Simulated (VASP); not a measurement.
Level of theory: PBE GGA, VASP's PBE PAW potentials (set 64) (plane waves; VASP 6.6.1).

VASP input:

**KPOINTS**
```
Automatic
0
gamma
  14 14 14
0 0 0
```

### POSCAR
```
NbN
1
   -0.0000000000     2.2092268224     2.2092268224
    2.2092268224     0.0000000000     2.2092268224
    2.2092268224     2.2092268224     0.0000000000
Nb N
1 1
Direct
  0.0000000000   0.0000000000   0.0000000000
  0.5000000000   0.5000000000   0.5000000000
```

INCAR:
```
# general
SYSTEM  = NbN
PREC    = Accurate
ENCUT   = 600   # plane-wave cut-off (eV)
LREAL   = .FALSE.   # projection in real space or not
LASPH   = .TRUE.   # aspherical one-centre terms

# electronic loop
EDIFF   = 1E-7
NELM    = 100   # most electronic steps
ALGO    = Normal   # blocked Davidson
LMAXMIX = 4   # l cut-off of mixed one-centre charges

# smearing
ISMEAR  = 1
SIGMA   = 0.1   # width (eV)

# functional
GGA     = PE

# ions
IBRION  = 2
NSW     = 40   # most ionic steps
ISIF    = 3   # ions, shape and volume
EDIFFG  = -0.01
PSTRESS = 200

# output
LWAVE   = .FALSE.
LCHARG  = .FALSE.
```

POTCAR, in this order: Nb_sv N (PBE.64 set). Program: vasp_std.

Energy and stress use the plane-wave basis of the starting cell.

Q: Estimate the energy per atom (σ→0), volume per atom, band gap (on the k-mesh).

A: 
```yaml
energy per atom (σ→0): -10.232 eV/atom
band gap (on the k-mesh): none (metal, semimetal or under 0.01 eV)
volume_per_atom: 10.18 Å³/atom
```

### OSZICAR
```
...
DAV:   3    -0.204637413113E+02    0.31405E-04   -0.16579E-04  4888   0.139E-01    0.168E-02
DAV:   4    -0.204637452883E+02   -0.39770E-05   -0.46878E-06  3534   0.224E-02    0.978E-03
DAV:   5    -0.204637502443E+02   -0.49560E-05   -0.74302E-06  4683   0.152E-02    0.298E-03
DAV:   6    -0.204637503607E+02   -0.11640E-06   -0.13037E-07  2023   0.494E-03    0.184E-03
DAV:   7    -0.204637508694E+02   -0.50870E-06   -0.71264E-08  1410   0.417E-03    0.567E-04
DAV:   8    -0.204637507258E+02    0.14363E-06   -0.20576E-08  1367   0.221E-03    0.440E-04
DAV:   9    -0.204637507729E+02   -0.47097E-07   -0.73797E-09  1357   0.127E-03
   7 F= -.17922088E+02 E0= -.17921848E+02  d E =-.983369E-05
```

The compound is NbN in the rock salt structure, the cubic δ form, which competes with hexagonal ones. This run relaxes it under an external pressure of 20 GPa. Symmetry was kept, so distortions that lower it aren't found. VASP warned that the highest band is occupied, so more bands are needed.
